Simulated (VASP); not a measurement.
Mg2Si (antifluorite) is relaxed at rising pressure, each step from the one before. Symmetry mostly holds the structure type, and other phases were not tried. The mesh and the smearing change after the first row, and the mesh again at the last; such changes can leave a small step in the series.

Input:

Mg2Si has the cubic space group Fm-3m (No. 225), Pearson symbol cF12. Conventional cell: a = 6.3216 Å, b = 6.3216 Å, c = 6.3216 Å, α = 90.00°, β = 90.00°, γ = 90.00°. Mg on 8c is coordinated by 4 Si at 2.737 Å (tetrahedral). Si on 4a is coordinated by 8 Mg at 2.737 Å (cubic). (Neighbours: up to the widest gap in distance over summed covalent radii, below 1.35, at either atom; cation-cation and far metal-metal contacts left out.)
(The calculation used a cell of 3 atoms; values per cell refer to that cell.)

The numbers are results of PBEsol GGA, VASP's PBE PAW potentials (set 64) (plane waves; VASP), not measurements. Settings: 500 eV cut-off, Γ-centred meshes as listed, Gaussian smearing of 0.05 eV at 0 GPa and first-order Methfessel-Paxton smearing of 0.1 eV at all higher pressures, potentials Mg Si.

| P (GPa) | V (Å³/atom) | H − H(0) (eV/atom) | space group | k-mesh |
|---|---|---|---|---|
| 0 | 21.05 | 0.000 | Fm-3m | 6×6×6 |
| 5 | 19.53 | 0.626 | Fm-3m | 9×9×9 |
| 10 | ___ | ___ | Fm-3m | 9×9×9 |
| 20 | ___ | ___ | Fm-3m | 9×9×9 |
| 30 | 15.69 | 3.327 | Fm-3m | 9×9×9 |
| 45 | 14.46 | 4.735 | Fm-3m | 10×10×10 |

### Question
Some entries are withheld; supply them.

### Answer

- 20, V (Å³/atom): 16.84
- 20, H − H(0) (eV/atom): 2.314
- 10, V (Å³/atom): 18.41
- 10, H − H(0) (eV/atom): 1.217

Pressures at which the relaxation failed are left out.

The compound is Mg2Si in the antifluorite structure.
